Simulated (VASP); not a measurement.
Energy against volume of Mg₂Si (antifluorite). Calculation: r2SCAN meta-GGA, VASP's PBE PAW potentials (set 64) (plane waves; VASP). Settings: 520 eV cut-off, 6×6×6 Γ-centred mesh, Gaussian smearing of 0.050 eV, potentials Mg Si.

| V (Å³/atom) | E (eV/atom) |
|---|---|
| 20.485 | -5.88617 |
| 21.118 | -5.88979 |
| 21.752 | -5.88637 |
| 22.385 | -5.87690 |

**Question.** Fit these four points and predict the energy of the run at 19.851 Å³/atom.

**Answer.** A cubic in V^(−2/3), the third-order Birch-Murnaghan form, passes through the four points with V0 = 21.11 Å³/atom and B0 = 59 GPa, and gives -5.8744 eV/atom there. The run gave -5.8744 eV/atom, -0.0 meV/atom from the fit; all five points give B0 = 59 GPa.

The compound is Mg2Si in the antifluorite structure. It was relaxed first.
